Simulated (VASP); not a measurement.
Computed with AM05 GGA, VASP's PBE PAW potentials (set 64) (plane waves; VASP 6.6.1).

Input for VASP

POSCAR:
```
Tl atom
1
   12.0000000000     0.0000000000     0.0000000000
    0.0000000000    12.5000000000     0.0000000000
    0.0000000000     0.0000000000    13.0000000000
Tl
1
Direct
  0.0000000000   0.0000000000   0.0000000000
```

### INCAR
```
SYSTEM = Tl atom
PREC = Normal
ENCUT = 520
EDIFF = 1E-6
NELM = 200
ALGO = All
LREAL = .FALSE.
LASPH = .TRUE.
ISMEAR = 0
SIGMA = 0.01
GGA = AM
LMAXMIX = 4
ISPIN = 2
MAGMOM = 1
LORBIT = 10
LWAVE = .FALSE.
LCHARG = .FALSE.
ISYM = 0
NUPDOWN = 1
```

KPOINTS:
```
Automatic mesh
0
Gamma
1 1 1
0 0 0
```

POTCAR, in this order: Tl_d (PBE.64 set). Program: vasp_gam. Read from the step before: WAVECAR.

The resulting files:

File OSZICAR:
```
       N       E                     dE             d eps       ncg     rms           ort
SDA:   1    -0.234008656084E+00   -0.23401E+00    0.00000E+00    11   0.399E+00   0.000E+00
 trl   2    -0.229252086331E+00    0.47566E-02   -0.88991E-02    11   0.399E+00  -0.576E-01
CGA:   3    -0.233572623069E+00    0.43603E-03   -0.88991E-02    11   0.216E-01  -0.251E-01
CGA:   4    -0.234499123477E+00   -0.92650E-03   -0.20437E-02    11   0.300E-01   0.112E-02
CGA:   5    -0.234705975727E+00   -0.20685E-03   -0.30499E-02    11   0.645E-02   0.942E-03
SDA:   6    -0.236076047530E+00   -0.13701E-02   -0.12935E-02    11   0.130E+00  -0.165E-01
 trl   7    -0.235355941430E+00    0.72011E-03   -0.63876E-03    11   0.130E+00  -0.146E-01
CGA:   8    -0.236001755510E+00    0.74292E-04   -0.63876E-03    11   0.233E-02  -0.351E-02
SDA:   9    -0.236774261203E+00   -0.77251E-03   -0.71605E-03    11   0.119E+00  -0.754E-02
 trl  10    -0.235954716293E+00    0.81954E-03   -0.59114E-03    11   0.119E+00  -0.162E-01
CGA:  11    -0.236677267402E+00    0.96994E-04   -0.59114E-03    11   0.935E-02   0.247E-01
 trl  12    -0.236494437563E+00    0.18283E-03   -0.45461E-04    11   0.113E-01  -0.291E-02
CGA:  13    -0.236637353653E+00    0.39914E-04   -0.45461E-04    11   0.658E-03   0.125E-02
SDA:  14    -0.236649887016E+00   -0.12533E-04   -0.55548E-04    11   0.224E-02  -0.222E-03
SDA:  15    -0.236689509285E+00   -0.39622E-04   -0.16177E-03    11   0.243E-02  -0.106E-02
 trl  16    -0.236659618800E+00    0.29890E-04   -0.81703E-05    11   0.243E-02  -0.522E-03
SDA:  17    -0.236682337184E+00    0.71721E-05   -0.81703E-05    11   0.512E-03   0.835E-03
SDA:  18    -0.236690867203E+00   -0.85300E-05   -0.40348E-01    11   0.596E-03   0.146E-03
CGA:  19    -0.236725461911E+00   -0.34595E-04   -0.40217E-01    11   0.907E-03  -0.130E-03
SDA:  20    -0.236741723177E+00   -0.16261E-04   -0.15104E+00    11   0.102E-02   0.619E-03
 trl  21    -0.236725148151E+00    0.16575E-04   -0.22062E-05    11   0.102E-02  -0.470E-03
SDA:  22    -0.236737748348E+00    0.39748E-05   -0.22062E-05    11   0.262E-03   0.305E-03
SDA:  23    -0.236768982726E+00   -0.31234E-04   -0.27776E-04    11   0.532E-03   0.114E-03
SDA:  24    -0.236791103893E+00   -0.22121E-04   -0.41355E-01    11   0.101E-02  -0.260E-03
 trl  25    -0.236718503050E+00    0.72601E-04   -0.17524E-05    11   0.101E-02  -0.875E-02
CGA:  26    -0.236787186015E+00    0.39179E-05   -0.17524E-05    11   0.236E-03  -0.364E-04
CGA:  27    -0.236793546187E+00   -0.63602E-05   -0.41157E-01    11   0.512E-03   0.310E-04
 trl  28    -0.236790324461E+00    0.32217E-05   -0.36545E-07    11   0.579E-03  -0.193E-01
SDA:  29    -0.236794512949E+00   -0.96676E-06   -0.36545E-07    11   0.516E-03   0.525E-03
SDA:  30    -0.236802332317E+00   -0.78194E-05   -0.18917E-04    11   0.832E-02  -0.106E-02
 trl  31    -0.236727224395E+00    0.75108E-04   -0.14431E-04    11   0.832E-02  -0.552E-02
CGA:  32    -0.236796376040E+00    0.59563E-05   -0.14431E-04    11   0.393E-03  -0.407E-03
SDA:  33    -0.236807175118E+00   -0.10799E-04   -0.40748E-01    11   0.365E-03   0.257E-03
SDA:  34    -0.236808315069E+00   -0.11400E-05   -0.49589E-01    11   0.108E-02  -0.463E-03
SDA:  35    -0.236833450255E+00   -0.25135E-04   -0.38579E-04    11   0.125E-01  -0.134E-02
 trl  36    -0.236768699451E+00    0.64751E-04   -0.14832E-04    11   0.125E-01  -0.412E-02
CGA:  37    -0.236819418059E+00    0.14032E-04   -0.14832E-04    11   0.805E-03   0.242E-02
 trl  38    -0.236815559156E+00    0.38589E-05   -0.58578E-06    11   0.961E-03  -0.446E-03
SDA:  39    -0.236818296508E+00    0.11216E-05   -0.58578E-06    11   0.293E-03   0.494E-03
 trl  40    -0.236815885225E+00    0.24113E-05   -0.11521E-05    11   0.293E-03  -0.149E-03
CGA:  41    -0.236817640870E+00    0.65564E-06   -0.11521E-05    11   0.206E-03   0.997E-05
SDA:  42    -0.236830356554E+00   -0.12716E-04   -0.25355E-03    11   0.422E-02  -0.383E-03
 trl  43    -0.236813684639E+00    0.16672E-04   -0.22718E-04    11   0.422E-02  -0.708E-03
CGA:  44    -0.236825572559E+00    0.47840E-05   -0.22718E-04    11   0.391E-03  -0.469E-03
SDA:  45    -0.236885600973E+00   -0.60028E-04   -0.66719E-01    11   0.427E-01  -0.271E-02
 trl  46    -0.236808170457E+00    0.77431E-04   -0.48377E-04    11   0.427E-01  -0.440E-02
SDA:  47    -0.236865788171E+00    0.19813E-04   -0.48377E-04    11   0.175E-01   0.276E-01
 trl  48    -0.236821032770E+00    0.44755E-04   -0.17463E-04    11   0.175E-01  -0.257E-02
SDA:  49    -0.236853744635E+00    0.12044E-04   -0.17463E-04    11   0.722E-02   0.114E-01
 trl  50    -0.236828695773E+00    0.25049E-04   -0.62410E-05    11   0.722E-02  -0.147E-02
SDA:  51    -0.236846746647E+00    0.69980E-05   -0.62410E-05    11   0.219E-02   0.397E-02
 trl  52    -0.236835501267E+00    0.11245E-04   -0.15753E-05    11   0.219E-02  -0.684E-03
SDA:  53    -0.236843547238E+00    0.31994E-05   -0.15753E-05    11   0.603E-03   0.103E-02
 trl  54    -0.236843543656E+00    0.35816E-08   -0.17244E-04    11   0.603E-03   0.603E-03
SDA:  55    -0.236843541867E+00    0.53703E-08   -0.17244E-04    11   0.615E-03   0.603E-03
 trl  56    -0.236839279548E+00    0.42623E-05   -0.15295E-05    11   0.615E-03  -0.202E-03
SDA:  57    -0.236842268680E+00    0.12732E-05   -0.15295E-05    11   0.258E-03   0.314E-03
 trl  58    -0.236841538448E+00    0.73023E-06   -0.97868E-06    11   0.258E-03  -0.257E-04
SDA:  59    -0.236842008451E+00    0.26023E-06   -0.97868E-06    11   0.152E-03   0.148E-03
SDA:  60    -0.236850808074E+00   -0.87996E-05   -0.63106E-05    11   0.110E-02  -0.152E-03
 trl  61    -0.236843147856E+00    0.76602E-05   -0.59308E-06    11   0.110E-02  -0.300E-03
SDA:  62    -0.236849435448E+00    0.13726E-05   -0.59308E-06    11   0.456E-03   0.698E-03
 trl  63    -0.236844325922E+00    0.51095E-05   -0.21438E-06    11   0.456E-03  -0.518E-04
SDA:  64    -0.236848825931E+00    0.60952E-06   -0.21438E-06    11   0.304E-03   0.378E-03
 trl  65    -0.236846263565E+00    0.25624E-05    0.25624E-05    11   0.304E-03   0.385E-06
CGA:  66    -0.236846255607E+00    0.25703E-05    0.25624E-05    11   0.245E-03   0.345E-06
SDA:  67    -0.236858759978E+00   -0.12504E-04   -0.97612E-05    11   0.264E-02  -0.466E-03
 trl  68    -0.236851584894E+00    0.71751E-05    0.71751E-05    11   0.264E-02   0.328E-05
CGA:  69    -0.236851575463E+00    0.71845E-05    0.71751E-05    11   0.221E-03   0.291E-05
SDA:  70    -0.236852613689E+00   -0.10382E-05   -0.10565E-05    11   0.224E-03   0.171E-03
SDA:  71    -0.236854918160E+00   -0.23045E-05   -0.26767E-04    11   0.245E-03   0.891E-04
 trl  72    -0.236854590729E+00    0.32743E-06    0.32075E-06    11   0.245E-03   0.181E-04
CGA:  73    -0.236854561265E+00    0.35690E-06    0.32075E-06    11   0.278E-03   0.118E-04
 trl  74    -0.235381448017E+00    0.14731E-02   -0.91853E-08    11   0.291E-03  -0.501E-03
   1 F= -.23538145E+00 E0= -.23538145E+00  d E =-.161616E-10  mag=     1.0000
```

File OUTCAR:
```
------------------------ aborting loop because EDIFF is reached ----------------------------------------
  FORCE on cell =-STRESS in cart. coord.  units (eV):
  Direction    XX          YY          ZZ          XY          YZ          ZX
  --------------------------------------------------------------------------------------
  Total       -0.0127133     -0.0166981     -0.0004066     -0.0000002     -0.0002373     -0.0000862
  in kB       -0.0104456     -0.0137197     -0.0003341     -0.0000002     -0.0001950     -0.0000709
  external PRESSURE =      -0.0081664 kB  Pullay stress =       0.0000000 kB
  volume of cell :     1950.00
      direct lattice vectors                 reciprocal lattice vectors
    12.000000000  0.000000000  0.000000000     0.083333333  0.000000000  0.000000000
     0.000000000 12.500000000  0.000000000     0.000000000  0.080000000  0.000000000
     0.000000000  0.000000000 13.000000000     0.000000000  0.000000000  0.076923077
 POSITION                                       TOTAL-FORCE (eV/Angst)
 -----------------------------------------------------------------------------------
      0.00000      0.00000      0.00000         0.000000      0.000004     -0.000020
 -----------------------------------------------------------------------------------
    total drift:                                0.000000      0.000004     -0.000020
  FREE ENERGIE OF THE ION-ELECTRON SYSTEM (eV)
  ---------------------------------------------------
  free  energy   TOTEN  =        -0.2353814480 eV

  energy  without entropy=       -0.2353814480  energy(sigma->0) =       -0.23538145

 total charge

# of ion       s       p       d       tot
------------------------------------------
    1        1.257   0.229   9.649  11.135

 magnetization (x)

# of ion       s       p       d       tot
------------------------------------------
    1       -0.009   0.229  -0.008   0.212
```
(Selected blocks of OUTCAR.)

The atom may not be in its lowest state.

The cell is a free atom in a box.
